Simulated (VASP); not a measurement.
# LiSc12 (a cell with a defect) in VASP: a series of runs

LiSc12 (a cell with a defect) is run at these levels: PBE; tasks: single point.

Program: VASP 6.6.1. These are calculated values, not measurements. Logs are shortened: lines on timing, memory, paths and dates and some standing lists are left out, and cuts for length are marked.

**1. The cell of the first run**

The cell holds a defect, 13 atoms: a = 6.620 Å, b = 9.930 Å, c = 5.276 Å, α = 90.00°, β = 90.00°, γ = 120.00°.

**2. Single point, PBE**

INCAR reads:

```
PREC = Accurate
ENCUT = 520
EDIFF = 1E-7
ISMEAR = -1
SIGMA = 0.1
LREAL = F
LASPH = T
NELM = 60
ALGO = Normal
ISIF = 2
LWAVE = F
LCHARG = T
GGA = PE
LELF = T
LVHAR = T
NBANDS = 80
```

KPOINTS reads:

```
Automatic mesh
0
Gamma
  2 1 2
```

POSCAR reads:

```
LiSc12
1.0
    6.6200000000      0.0000000000      0.0000000000
   -4.9650000000      8.5996320000      0.0000000000
    0.0000000000      0.0000000000      5.2761400000
Sc Li
12 1
Direct
   -0.0404647045     -0.0197334025     -0.0891181811
    0.1453219251      0.1843567260      0.3965019882
   -0.0605931555      0.2659764976     -0.0869196041
    0.1037118614      0.5285342443      0.6165302664
    0.0079683346      0.7140886959      0.0332629536
    0.1390819834      0.8866309628      0.4650937996
    0.4542362873     -0.0277453733     -0.0369398841
    0.6306272072      0.1973921675      0.4462353160
    0.4958433278      0.3449915066     -0.1069721425
    0.6862022924      0.6107470645      0.4856580758
    0.5380111400      0.6823431514     -0.0125660047
    0.6435326677      0.9007827312      0.4661172751
    0.1831071798      0.4586242760      0.1793546039
```

Potentials or basis: VASP PAW PBE potentials, release 64 (Sc_sv, Li_sv).

Run with:

```bash
cat potpaw_PBE.64/Sc_sv/POTCAR potpaw_PBE.64/Li_sv/POTCAR > POTCAR
mpirun -np 1 vasp_std > vasp.out
```

OUTCAR:

```text
PREC = Accurate
   ENCUT = 520
   EDIFF = 1E-7
   ISMEAR = -1
   LREAL = F
   LASPH = T
   NELM = 60
   ISIF = 2
   GGA = PE

 ion  position               nearest neighbor table
   1  0.960  0.980  0.911-   5 2.89   3 2.91  11 2.91  12 2.98   6 2.99   2 3.11   2 3.24   7 3.32
                             7 3.33
   2  0.145  0.184  0.397-  13 2.85   6 2.96   1 3.11  12 3.12   8 3.16   3 3.18   1 3.24   3 3.32
                             9 3.33   9 3.36
   3  0.939  0.266  0.913-  13 2.27   4 2.76   1 2.91   8 3.05   7 3.09   2 3.18   2 3.32   8 3.34
                             9 3.36   9 3.40
   4  0.104  0.529  0.617-  13 2.54   3 2.76   5 3.13  11 3.17  10 3.32   8 3.34
   5  0.008  0.714  0.033-   6 2.72   7 2.80   1 2.89  11 2.98  10 3.02   4 3.13   6 3.34  10 3.43

   6  0.139  0.887  0.465-   5 2.72  10 2.88   2 2.96   1 2.99   8 3.17   7 3.19   7 3.21  12 3.27
                             5 3.34  12 3.35
   7  0.454  0.972  0.963-   5 2.80   3 3.09  12 3.14  12 3.16   6 3.19  11 3.20   8 3.20   6 3.21
                             1 3.32   1 3.33   8 3.34
   8  0.631  0.197  0.446-  12 2.99   3 3.05   9 3.13   2 3.16   6 3.17   7 3.20   4 3.34   3 3.34
                             7 3.34
   9  0.496  0.345  0.893-   8 3.13  10 3.14  11 3.26   2 3.33   2 3.36   3 3.36   3 3.40
  10  0.686  0.611  0.486-   6 2.88  11 3.01   5 3.02  11 3.03  12 3.03   9 3.14   4 3.32   5 3.43

  11  0.538  0.682  0.987-  13 2.50   1 2.91   5 2.98  10 3.01  10 3.03   4 3.17  12 3.17   7 3.20
                             9 3.26  12 3.35
  12  0.644  0.901  0.466-   1 2.98   8 2.99  10 3.03   2 3.12   7 3.14   7 3.16  11 3.17   6 3.27
                             6 3.35  11 3.35
  13  0.183  0.459  0.179-   3 2.27  11 2.50   4 2.54   2 2.85

  LATTYP: Found a simple monoclinic cell.
 ALAT       =     6.6200000000
 B/A-ratio  =     0.7970000000
 C/A-ratio  =     1.3228756170
 COS(beta)  =    -0.1889822420

  Lattice vectors:

 A1 = (   6.6200000000,   0.0000000000,   0.0000000000)
 A2 = (   0.0000000000,   0.0000000000,   5.2761400000)
 A3 = (  -1.6550000000,  -8.5996320000,   0.0000000000)

Analysis of symmetry for initial positions (statically):
=====================================================================
 Subroutine PRICEL returns:
 Original cell was already a primitive cell.

 Routine SETGRP: Setting up the symmetry group for a
 simple monoclinic supercell.

 Subroutine GETGRP returns: Found  1 space group operations
 (whereof  1 operations were pure point group operations)
 out of a pool of  4 trial point group operations.

[... 128 lines left out ...]
   EMIN   =  10.00;   EMAX   =-10.00  energy-range for DOS
   EFERMI =   0.00;   METHOD = LEGACY
   ISMEAR =    -1;   SIGMA  =   0.10  broadening in eV -4-tet -1-fermi 0-gaus
   EFERMI_NEDOS =   21; number of points for ismear=-14 and -15
   IALGO  =     38    algorithm
   IMIX   =      4    mixing-type and parameters
     AMIX     =   0.40;   BMIX     =  1.00
     AMIX_MAG =   1.60;   BMIX_MAG =  1.00
  volume/ion in A,a.u.               =      23.11       155.92
  Fermi-wavevector in a.u.,A,eV,Ry     =   1.254011  2.369737 21.395756  1.572544
  Thomas-Fermi vector in A             =   2.387836
   LORBIT       =      0    0 simple, 1 ext, 2 COOP (PROOUT), +10 PAW based schemes
   GGA     = PE    functional components
   LHFCALC =     F    Hartree Fock is set to
   AEXX    =    0.0000 exact exchange contribution
   IVDW    =     0    specifies the selected vdW correction
   LEPSILON=     F    determine dielectric tensor
   LRPA    =     F    only Hartree local field effects (RPA)
 non-spin polarized calculation
  energy-cutoff  :      520.00
  volume of cell :      300.37
 maximum number of plane-waves:      8104
 NGX is ok and might be reduce to    50
   NGX = 25   NGY = 37   NGZ = 19

 number of electron     135.0000002 magnetization

 Free energy of the ion-electron system (eV)
  ---------------------------------------------------
  ext. energy  EPLUGINS =         0.00000000
  ---------------------------------------------------
  free energy    TOTEN  =       -73.02032117 eV

  energy without entropy =      -72.27640618  energy(sigma->0) =      -72.64836367

 E-fermi :   3.7637     XC(G=0):  -9.8722

 val. band max:        3.7588890906   @ k =   0.5000   0.0000   0.5000
 cond. band min:       3.8023672756   @ k =   0.0000   0.0000   0.5000
 fundamental gap:      0.0434781850
 Fermi energy:         3.7637468658

 k-point     1 :       0.0000    0.0000    0.0000
  band No.  band energies     occupation
      1     -45.9519      2.00000
      2     -45.8614      2.00000
      3     -45.6436      2.00000
      4     -45.6210      2.00000
      5     -45.6026      2.00000
      6     -45.4685      2.00000
[... 317 lines left out ...]
     78       4.5068      0.00118
     79       4.5696      0.00063
 [bands above 79 left out]

------------------------ aborting loop because EDIFF is reached ----------------------------------------

  FORCE on cell =-STRESS in cart. coord.  units (eV):
  Direction    XX          YY          ZZ          XY          YZ          ZX
  --------------------------------------------------------------------------------------
  -------------------------------------------------------------------------------------
  Total        3.4316516     12.5183967      7.3330760      0.1567448      1.0186516     -0.2687989
  in kB       18.3045730     66.7736513     39.1149341      0.8360834      5.4335301     -1.4337847
  external PRESSURE =      41.3977195 kB  Pullay stress =       0.0000000 kB

 VOLUME and BASIS-vectors are now :
 -----------------------------------------------------------------------------
  energy-cutoff  :      520.00
  volume of cell :      300.37
      direct lattice vectors                 reciprocal lattice vectors
     6.620000000  0.000000000  0.000000000     0.151057402  0.087213034  0.000000000
    -4.965000000  8.599632000  0.000000000     0.000000000  0.116284046  0.000000000
     0.000000000  0.000000000  5.276140000     0.000000000  0.000000000  0.189532499

 POSITION                                       TOTAL-FORCE (eV/Angst)
 -----------------------------------------------------------------------------------
      1.48510      8.42993      4.80594         0.541406      0.791483      0.354885
      0.04670      1.58540      2.09200        -0.462901      0.920577      0.253247
      4.89830      2.28730      4.81754        -0.496045     -1.188395     -0.355904
     -1.93760      4.54520      3.25290        -0.248848      1.338260     -0.201090
     -3.49270      6.14090      0.17550         0.585298     -2.274122     -0.798182
     -3.48140      7.62470      2.45390         0.641338      0.218155      0.717046
     -1.82020      8.36103      5.08124        -0.112342      1.131038     -0.221667
      3.19470      1.69750      2.35440         0.330301      0.685081     -0.471594
      1.56960      2.96680      4.71174         0.108494     -0.151860      0.509967
      1.51030      5.25220      2.56240        -0.047206     -1.500466      0.448293
      0.17380      5.86790      5.20984        -0.754079      0.069770     -0.556689
     -0.21220      7.74640      2.45930        -0.086393     -0.835561     -0.300309
     -1.06490      3.94400      0.94630         0.000976      0.796039      0.621995
 -----------------------------------------------------------------------------------
    total drift:                               -0.000157      0.000058      0.000576

  FREE ENERGIE OF THE ION-ELECTRON SYSTEM (eV)
  ---------------------------------------------------
  free  energy   TOTEN  =       -73.0203211682 eV

  energy  without entropy=      -72.2764061787  energy(sigma->0) =      -72.64836367
```

stdout:

```text
POSCAR found type information on POSCAR ScLi
 POSCAR found :  2 types and      13 ions
 scaLAPACK will be used
 LDA part: xc-table for (Slater+PW92), standard interpolation
 POSCAR, INCAR and KPOINTS ok, starting setup
 FFT: planning ... GRIDC
 FFT: planning ... GRID_SOFT
 FFT: planning ... GRID
 WAVECAR not read
 entering main loop
```

Run time: 2.4 min. Hardware: 1 thread of Intel Xeon 6975P-C (Granite Rapids), shared host; peak memory 0.4 GiB.

Results:

```yaml
Free_energy: -73.0203 eV
Largest_force: 2.480 eV/Å
Band_gap_on_the_k_mesh: zero (an odd number of electrons rules out a gap without spin polarisation)
```

Forces in eV/Å, atoms in the order of the input:
```
Sc   0.541  0.791  0.355
Sc  -0.463  0.921  0.253
Sc  -0.496 -1.188 -0.356
Sc  -0.249  1.338 -0.201
Sc   0.585 -2.274 -0.798
Sc   0.641  0.218  0.717
Sc  -0.112  1.131 -0.222
Sc   0.330  0.685 -0.472
Sc   0.108 -0.152  0.510
Sc  -0.047 -1.500  0.448
Sc  -0.754  0.070 -0.557
Sc  -0.086 -0.836 -0.300
Li   0.001  0.796  0.622
```

Levels at points of the mesh, in eV from the Fermi level:
| k point | band 65 | band 66 | band 67 | band 68 | band 69 | band 70 |
| --- | --- | --- | --- | --- | --- | --- |
| (0.00, 0.00, 0.00) | -0.48 | -0.29 | -0.22 | -0.14 | -0.12 | 0.04 |
| (0.50, 0.00, 0.00) | -0.39 | -0.28 | -0.20 | -0.14 | -0.03 | 0.07 |
| (0.00, 0.00, 0.50) | -0.11 | -0.08 | 0.04 | 0.13 | 0.16 | 0.25 |
| (0.50, 0.00, 0.50) | -0.14 | 0.00 | 0.05 | 0.13 | 0.14 | 0.17 |

Caveat: the k points lie up to 0.66 Å⁻¹ apart, too coarse for converged energies and pressures of a metal; the cutoff is under 1.25 times the usual one of these potentials, so pressure, stress and relaxed cells hold a basis-set (Pulay) error; the atoms stand as in a frame of molecular dynamics.

**3. Single point, PBE**

INCAR reads:

```
PREC = Accurate
ENCUT = 520
EDIFF = 1E-7
ISMEAR = -1
SIGMA = 0.1
LREAL = F
LASPH = T
NELM = 80
ALGO = Normal
ISIF = 2
LWAVE = F
LCHARG = F
GGA = PE
NBANDS = 80
```

KPOINTS is that of step 2.

POSCAR reads:

```
LiSc12
1.0
    6.6200000000      0.0000000000      0.0000000000
   -4.9650000000      8.5996320000      0.0000000000
    0.0000000000      0.0000000000      5.2761400000
Sc Li
12 1
Direct
   -0.0326015745     -0.0458856844     -0.0495627485
    0.0785708595      0.1519716193      0.4928413575
    0.0250756075      0.3456194405     -0.1060623865
    0.1804930715      0.6100028466      0.5435223478
   -0.0875791192      0.6070143467      0.0521214373
    0.1593038337      0.9084574782      0.4341431425
    0.5432151979      0.0041862256     -0.0949368288
    0.6575195887      0.2666625735      0.4346548803
    0.4252737478      0.2922683203     -0.0381718453
    0.6616934613      0.5755711407      0.5529800195
    0.4514410476      0.6776917896     -0.0495058888
    0.6621930048      0.8831656983      0.3838791238
    0.3054719482      0.4044359107      0.3153062656
```

Potentials or basis: VASP PAW PBE potentials, release 64 (Sc_sv, Li_sv).

Run with:

```bash
cat potpaw_PBE.64/Sc_sv/POTCAR potpaw_PBE.64/Li_sv/POTCAR > POTCAR
mpirun -np 1 vasp_std > vasp.out
```

Wall time 2.4 min (1 thread of Intel Xeon 6975P-C (Granite Rapids), shared host); peak memory 0.41 GiB.

It converged, with:

| Item | Value |
| --- | --- |
| Free energy | -73.5253 eV |
| Largest force | 1.543 eV/Å |
| Band gap on the k mesh | zero (an odd number of electrons rules out a gap without spin polarisation) |

Forces on the atoms (eV/Å):
```
Sc   0.254  0.207 -0.385
Sc  -0.321  0.557 -0.399
Sc  -0.874 -0.669  0.330
Sc  -0.904 -0.170 -1.189
Sc   0.153  0.345  0.149
Sc   1.314 -0.770  0.244
Sc  -0.875  0.675 -0.292
Sc   0.546 -0.538 -0.176
Sc   0.988 -0.416 -0.915
Sc   0.370  0.494  0.059
Sc   0.410 -0.158  1.113
Sc  -0.441 -0.434  1.045
Li  -0.620  0.877  0.416
```

Levels at points of the mesh, in eV from the Fermi level:
| k point | band 65 | band 66 | band 67 | band 68 | band 69 | band 70 |
| --- | --- | --- | --- | --- | --- | --- |
| (0.00, 0.00, 0.00) | -0.31 | -0.26 | -0.18 | -0.10 | 0.04 | 0.21 |
| (0.50, 0.00, 0.00) | -0.41 | -0.31 | -0.19 | -0.15 | -0.03 | 0.14 |
| (0.00, 0.00, 0.50) | -0.17 | -0.09 | -0.02 | 0.11 | 0.19 | 0.25 |
| (0.50, 0.00, 0.50) | -0.23 | -0.16 | 0.00 | 0.06 | 0.11 | 0.21 |

Caveat: the k points lie up to 0.66 Å⁻¹ apart, too coarse for converged energies and pressures of a metal; the cutoff is under 1.25 times the usual one of these potentials, so pressure, stress and relaxed cells hold a basis-set (Pulay) error; the atoms stand as in a frame of molecular dynamics.

**4. Single point, PBE**

INCAR reads:

```
SYSTEM = LiSc12
ALGO = Normal
EDIFF = 1E-6
ENCUT = 520
GGA = PE
ISIF = 2
ISMEAR = -1
LASPH = .TRUE.
LCHARG = .FALSE.
LREAL = .FALSE.
LWAVE = .FALSE.
NBANDS = 80
NELM = 100
PREC = Accurate
SIGMA = 0.1
```

KPOINTS reads:

```
k-points
0
G
  2 1 2
  0 0 0
```

POSCAR reads:

```
LiSc12
1.0
    6.6200000000      0.0000000000      0.0000000000
   -4.9650000000      8.5996320000      0.0000000000
    0.0000000000      0.0000000000      5.2761400000
Sc Li
12 1
Direct
   -0.0139116170     -0.0080352276     -0.0831668606
    0.1175743997      0.1727980918      0.3947203827
   -0.0208565153      0.3201067208     -0.0272168669
    0.0738501257      0.5201385362      0.5960986630
   -0.0181225138      0.6485858930      0.0647822082
    0.1785978544      0.9030851553      0.4302577263
    0.4645202469     -0.0143959649     -0.0447865295
    0.6513166521      0.2137998463      0.3982646404
    0.4764058537      0.3535965260     -0.1090949065
    0.7452370836      0.6303060410      0.5524682817
    0.4443034529      0.6607026905     -0.0528416608
    0.6238474992      0.8682115700      0.4239083876
    0.3174934678      0.4551473831      0.3961987362
```

Potentials or basis: VASP PAW PBE potentials, release 64 (Sc_sv, Li_sv).

Run with:

```bash
cat potpaw_PBE.64/Sc_sv/POTCAR potpaw_PBE.64/Li_sv/POTCAR > POTCAR
mpirun -np 1 vasp_std > vasp.out
```

OUTCAR:

```text
SYSTEM = LiSc12
   EDIFF = 1E-6
   ENCUT = 520
   GGA = PE
   ISIF = 2
   ISMEAR = -1
   LASPH = .TRUE.
   LREAL = .FALSE.
   NELM = 100
   PREC = Accurate

 ion  position               nearest neighbor table
   1  0.986  0.992  0.917-   2 2.96   2 3.16   6 3.18   7 3.21   3 3.29   6 3.30  12 3.33  12 3.39
                             7 3.43
   2  0.118  0.173  0.395-  13 2.43   6 2.91   1 2.96   3 3.05  12 3.16   1 3.16   8 3.31   8 3.35
                             9 3.38   9 3.42
   3  0.979  0.320  0.973-   4 2.65   8 2.93  13 2.97   2 3.05   9 3.17  11 3.24   5 3.29   1 3.29
                             7 3.37
   4  0.074  0.520  0.596-  13 2.27   3 2.65  11 2.82  10 2.89   5 2.98   8 3.11   5 3.26
   5  0.982  0.649  0.065-   6 2.92  10 2.97   4 2.98  11 3.07  10 3.08   4 3.26   3 3.29   9 3.29
                             7 3.32
   6  0.179  0.903  0.430-  10 2.87   2 2.91   5 2.92   7 3.00   8 3.11  12 3.14   1 3.18   7 3.22
                             1 3.30
   7  0.465  0.986  0.955-   6 3.00   8 3.05  12 3.13  11 3.16   1 3.21   6 3.22   5 3.32   3 3.37
[... 534 lines left out ...]

------------------------ aborting loop because EDIFF is reached ----------------------------------------

  FORCE on cell =-STRESS in cart. coord.  units (eV):
  Direction    XX          YY          ZZ          XY          YZ          ZX
  --------------------------------------------------------------------------------------
  -------------------------------------------------------------------------------------
  Total        5.5320149      6.4119929      6.5594873     -0.3838388      0.2305809     -1.2944970
  in kB       29.5079986     34.2018380     34.9885796     -2.0474122      1.2299282     -6.9049009
  external PRESSURE =      32.8994721 kB  Pullay stress =       0.0000000 kB

 VOLUME and BASIS-vectors are now :
 -----------------------------------------------------------------------------
  energy-cutoff  :      520.00
  volume of cell :      300.37
      direct lattice vectors                 reciprocal lattice vectors
     6.620000000  0.000000000  0.000000000     0.151057402  0.087213034  0.000000000
    -4.965000000  8.599632000  0.000000000     0.000000000  0.116284046  0.000000000
     0.000000000  0.000000000  5.276140000     0.000000000  0.000000000  0.189532499

 POSITION                                       TOTAL-FORCE (eV/Angst)
 -----------------------------------------------------------------------------------
      1.60280      8.53053      4.83734        -0.315343     -0.571260     -0.255549
     -0.07960      1.48600      2.08260        -0.257421      0.052124      0.503567
      4.89260      2.75280      5.13254        -0.185707     -0.575842     -0.260839
     -2.09360      4.47300      3.14510        -0.802868      1.154576     -1.210325
      3.27980      5.57760      0.34180        -0.292405     -0.056563     -0.037545
     -3.30150      7.76620      2.27010         0.562527     -0.321871      0.509413
     -1.81840      8.47583      5.03984         0.115363      0.579500     -0.790413
      3.25020      1.83860      2.10130        -0.343673      0.108677      0.877266
      1.39820      3.04080      4.70054         0.542717     -0.838987      0.294577
      1.80400      5.42040      2.91490        -0.211438     -0.376246      0.121004
     -0.33910      5.68180      4.99734         0.689233      0.248562      0.756228
     -0.18080      7.46630      2.23660        -0.310710      0.206211      0.052698
     -0.15800      3.91410      2.09040         0.809725      0.391120     -0.560083
 -----------------------------------------------------------------------------------
    total drift:                               -0.000358      0.000219     -0.000349

  FREE ENERGIE OF THE ION-ELECTRON SYSTEM (eV)
  ---------------------------------------------------
  free  energy   TOTEN  =       -73.7464048403 eV

  energy  without entropy=      -73.1008418332  energy(sigma->0) =      -73.42362334
```

Run time: 2.2 min. Hardware: 1 thread of Intel Xeon 6975P-C (Granite Rapids), shared host; peak memory 0.4 GiB.

What came out:

| Item | Value |
| --- | --- |
| Free energy | -73.7464 eV |
| Largest force | 1.855 eV/Å |
| Band gap on the k mesh | zero (an odd number of electrons rules out a gap without spin polarisation) |

Forces in eV/Å, atoms in the order of the input:
```
Sc  -0.315 -0.571 -0.256
Sc  -0.257  0.052  0.504
Sc  -0.186 -0.576 -0.261
Sc  -0.803  1.155 -1.210
Sc  -0.292 -0.057 -0.038
Sc   0.563 -0.322  0.509
Sc   0.115  0.580 -0.790
Sc  -0.344  0.109  0.877
Sc   0.543 -0.839  0.295
Sc  -0.211 -0.376  0.121
Sc   0.689  0.249  0.756
Sc  -0.311  0.206  0.053
Li   0.810  0.391 -0.560
```

Caveat: the k points lie up to 0.66 Å⁻¹ apart, too coarse for converged energies and pressures of a metal; the cutoff is under 1.25 times the usual one of these potentials, so pressure, stress and relaxed cells hold a basis-set (Pulay) error; the atoms stand as in a frame of molecular dynamics.

**5. Summary**

```csv
cell,gap on the mesh (eV),largest force (eV/Å)
"as given, atomic positions A",none,2.48
"as given, atomic positions B",none,1.54
"as given, atomic positions C",none,1.86
```

Alike in all rows: task single point; level PBE; potentials or basis VASP PAW PBE potentials, release 64 (Sc_sv, Li_sv); no spin polarisation; k mesh 2 × 1 × 2; cutoff (eV) 520; smearing fermi-dirac 0.1 eV.

Caveats: all runs use coarse meshes; the cutoff is under 1.25 times the usual one of these potentials, so pressure, stress and relaxed cells hold a basis-set (Pulay) error; the atoms stand as in a frame of molecular dynamics.

Total energies depend on the potentials used, so only differences within one code and one set of settings carry meaning.
